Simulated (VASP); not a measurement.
# Ir in VASP: single point with PBE

Aim: the single point of Ir with PBE.

Program: VASP 6.6.1. These are calculated values, not measurements. Logs are shortened: lines on timing, memory, paths and dates and some standing lists are left out, and cuts for length are marked.

**1. The cell of the first run**

The cell holds a slab with vacuum, 7 atoms: a = 2.715 Å, b = 2.715 Å, c = 39.302 Å, α = 90.00°, β = 90.00°, γ = 120.00°.

**2. Single point, PBE**

INCAR

```
ALGO = Normal
DIPOL = 0.5 0.5 0.500
EDIFF = 1E-6
ENCUT = 520
GGA = PE
IDIPOL = 3
ISIF = 2
ISMEAR = 1
LASPH = T
LCHARG = F
LDIPOL = T
LREAL = F
LWAVE = F
NBANDS = 40
NELM = 100
PREC = Accurate
SIGMA = 0.1
```

KPOINTS

```
k-points
0
Gamma
  18 18 1
```

POSCAR

```
Ir
1.0
    2.7152900398      0.0000000000      0.0000000000
   -1.3576450199      2.3515101531      0.0000000000
    0.0000000000      0.0000000000     39.3021502021
Ir
7
Direct
    0.0000000000      0.0000000000      0.3307707068
    0.3333333333      0.6666666667      0.3871804712
    0.6666666667      0.3333333333      0.4435902356
    0.0000000000      0.0000000000      0.5000000000
    0.3333333333      0.6666666667      0.5564097644
    0.6666666667      0.3333333333      0.6128195288
    0.0000000000      0.0000000000      0.6692292932
```

Potentials or basis: VASP PAW PBE potentials, release 64 (Ir).

Run with:

```console
> cat potpaw_PBE.64/Ir/POTCAR > POTCAR
> mpirun -np 1 vasp_std > vasp.out
```

OUTCAR:

```text
EDIFF = 1E-6
   ENCUT = 520
   GGA = PE
   ISIF = 2
   ISMEAR = 1
   LASPH = T
   LREAL = F
   NELM = 100
   PREC = Accurate

 ion  position               nearest neighbor table
   1  0.000  0.000  0.331-   2 2.72   2 2.72   2 2.72
   2  0.333  0.667  0.387-   3 2.72   1 2.72   3 2.72   1 2.72   1 2.72   3 2.72
   3  0.667  0.333  0.444-   2 2.72   4 2.72   2 2.72   4 2.72   4 2.72   2 2.72
   4  0.000  0.000  0.500-   3 2.72   5 2.72   5 2.72   3 2.72   3 2.72   5 2.72
   5  0.333  0.667  0.556-   6 2.72   4 2.72   6 2.72   4 2.72   4 2.72   6 2.72
   6  0.667  0.333  0.613-   5 2.72   7 2.72   5 2.72   7 2.72   7 2.72   5 2.72
   7  0.000  0.000  0.669-   6 2.72   6 2.72   6 2.72

  LATTYP: Found a hexagonal cell.
 ALAT       =     2.7152900398
 C/A-ratio  =    14.4743838139

  Lattice vectors:

 A1 = (   2.7152900398,   0.0000000000,   0.0000000000)
 A2 = (  -1.3576450199,   2.3515101531,   0.0000000000)
 A3 = (   0.0000000000,   0.0000000000,  39.3021502021)

Analysis of symmetry for initial positions (statically):
=====================================================================
 Subroutine PRICEL returns:
 Original cell was already a primitive cell.

 Routine SETGRP: Setting up the symmetry group for a
 hexagonal supercell.

 Subroutine GETGRP returns: Found 12 space group operations
 (whereof 12 operations were pure point group operations)
 out of a pool of 24 trial point group operations.

The static configuration has the point symmetry D_3d.

Analysis of symmetry for dynamics (positions and initial velocities):
=====================================================================
 Subroutine PRICEL returns:
 Original cell was already a primitive cell.

 Routine SETGRP: Setting up the symmetry group for a
 hexagonal supercell.

 Subroutine GETGRP returns: Found 12 space group operations
 (whereof 12 operations were pure point group operations)
 out of a pool of 24 trial point group operations.

The dynamic configuration has the point symmetry D_3d.

 Subroutine INISYM returns: Found 12 space group operations
 (whereof 12 operations are pure point group operations),
 and found     1 'primitive' translations

----------------------------------------------------------------------------------------

                                     Primitive cell

  volume of cell :     250.9455

  direct lattice vectors                    reciprocal lattice vectors
     2.715290040  0.000000000  0.000000000     0.368284782  0.212629318  0.000000000
[... 106 lines left out ...]
   PSTRESS=    0.0 pullay stress
   NELECT =      63.0000    total number of electrons
   NUPDOWN=      -1.0000    fix difference up-down
   EMIN   =  10.00;   EMAX   =-10.00  energy-range for DOS
   EFERMI =   0.00;   METHOD = LEGACY
   ISMEAR =     1;   SIGMA  =   0.10  broadening in eV -4-tet -1-fermi 0-gaus
   EFERMI_NEDOS =   21; number of points for ismear=-14 and -15
   IALGO  =     38    algorithm
   IMIX   =      4    mixing-type and parameters
     AMIX     =   0.40;   BMIX     =  1.00
     AMIX_MAG =   1.60;   BMIX_MAG =  1.00
  volume/ion in A,a.u.               =      35.85       241.92
  Fermi-wavevector in a.u.,A,eV,Ry     =   1.032750  1.951615 14.511601  1.066573
  Thomas-Fermi vector in A             =   2.166963
   LORBIT       =      0    0 simple, 1 ext, 2 COOP (PROOUT), +10 PAW based schemes
   GGA     = PE    functional components
   LHFCALC =     F    Hartree Fock is set to
   AEXX    =    0.0000 exact exchange contribution
   IVDW    =     0    specifies the selected vdW correction
   LEPSILON=     F    determine dielectric tensor
   LRPA    =     F    only Hartree local field effects (RPA)
 non-spin polarized calculation
 Methfessel and Paxton  Order N= 1 SIGMA  =   0.10
  energy-cutoff  :      520.00
  volume of cell :      250.95
 maximum number of plane-waves:      6819
   NGX = 11   NGY = 11   NGZ =147

 number of electron      62.9999999 magnetization

 dipolmoment           0.000000      0.000000      0.000000 electrons x Angstroem

 Free energy of the ion-electron system (eV)
  ---------------------------------------------------
  ext. energy  EPLUGINS =         0.00000000
  ---------------------------------------------------
  free energy    TOTEN  =       -60.11073770 eV

  energy without entropy =      -60.10935645  energy(sigma->0) =      -60.11027728

 E-fermi :   0.7910     XC(G=0):  -5.9915

 val. band max:        0.7827409456   @ k =   0.1111  -0.0000   0.0000
 cond. band min:       0.7929906897   @ k =   0.4444  -0.0000   0.0000
 fundamental gap:      0.0102497441
 Fermi energy:         0.7909700382

 k-point     1 :       0.0000    0.0000    0.0000
  band No.  band energies     occupation
      1     -10.1237      2.00000
      2      -9.5105      2.00000
      3      -8.6473      2.00000
      4      -7.7909      2.00000
      5      -7.3641      2.00000
      6      -7.0140      2.00000
[... 1021 lines left out ...]
     39       4.0790      0.00000
     40       4.7640      0.00000

 [... further k-points ...]

------------------------ aborting loop because EDIFF is reached ----------------------------------------

 vacuum level on the upper side and lower side of the slab       (xc-potential included)        -0.008        -0.008

  FORCE on cell =-STRESS in cart. coord.  units (eV):
  Direction    XX          YY          ZZ          XY          YZ          ZX
  --------------------------------------------------------------------------------------
  -------------------------------------------------------------------------------------
  Total        0.8718822      0.8718822      1.9354786      0.0000000      0.0000000     -0.0000000
  in kB        5.5665868      5.5665868     12.3571851      0.0000000      0.0000000     -0.0000000
  external PRESSURE =       7.8301195 kB  Pullay stress =       0.0000000 kB

 VOLUME and BASIS-vectors are now :
 -----------------------------------------------------------------------------
  energy-cutoff  :      520.00
  volume of cell :      250.95
      direct lattice vectors                 reciprocal lattice vectors
     2.715290040  0.000000000  0.000000000     0.368284782  0.212629318  0.000000000
    -1.357645020  2.351510153  0.000000000     0.000000000  0.425258636  0.000000000
     0.000000000  0.000000000 39.302150202     0.000000000  0.000000000  0.025443901

 POSITION                                       TOTAL-FORCE (eV/Angst)
 -----------------------------------------------------------------------------------
      0.00000      0.00000     13.00000         0.000000      0.000000      0.155539
     -0.00000      1.56767     15.21703        -0.000000     -0.000000     -0.347077
      1.35765      0.78384     17.43405         0.000000     -0.000000     -0.237155
      0.00000      0.00000     19.65108        -0.000000      0.000000      0.000000
     -0.00000      1.56767     21.86810        -0.000000      0.000000      0.237155
      1.35765      0.78384     24.08513         0.000000      0.000000      0.347077
      0.00000      0.00000     26.30215        -0.000000     -0.000000     -0.155539
 -----------------------------------------------------------------------------------
    total drift:                                0.000000     -0.000000     -0.000000

  FREE ENERGIE OF THE ION-ELECTRON SYSTEM (eV)
  ---------------------------------------------------
  free  energy   TOTEN  =       -60.1107376985 eV

  energy  without entropy=      -60.1093564489  energy(sigma->0) =      -60.11027728

 vacuum level on the upper side and lower side of the slab         6.229         6.229
```

stdout:

```text
POSCAR found type information on POSCAR Ir
 POSCAR found :  1 types and       7 ions
 scaLAPACK will be used
 LDA part: xc-table for (Slater+PW92), standard interpolation
 POSCAR, INCAR and KPOINTS ok, starting setup
 FFT: planning ... GRIDC
 FFT: planning ... GRID_SOFT
 FFT: planning ... GRID
 WAVECAR not read
 entering main loop
```

Run time: 17 min. Hardware: 1 thread of Intel Xeon Platinum 8259CL at 2.50GHz (Skylake/Cascade Lake), shared host; peak memory 0.47 GiB.

What came out:

| Property | Result |
| --- | --- |
| Free energy | -60.1107 eV |
| Largest force | 0.347 eV/Å |

Forces on the atoms (eV/Å):
```
Ir   0.000  0.000  0.156
Ir   0.000  0.000 -0.347
Ir   0.000  0.000 -0.237
Ir   0.000  0.000  0.000
Ir   0.000  0.000  0.237
Ir   0.000  0.000  0.347
Ir   0.000  0.000 -0.156
```

Caveat: spin-orbit coupling is left out, which moves the levels of the heavy elements.
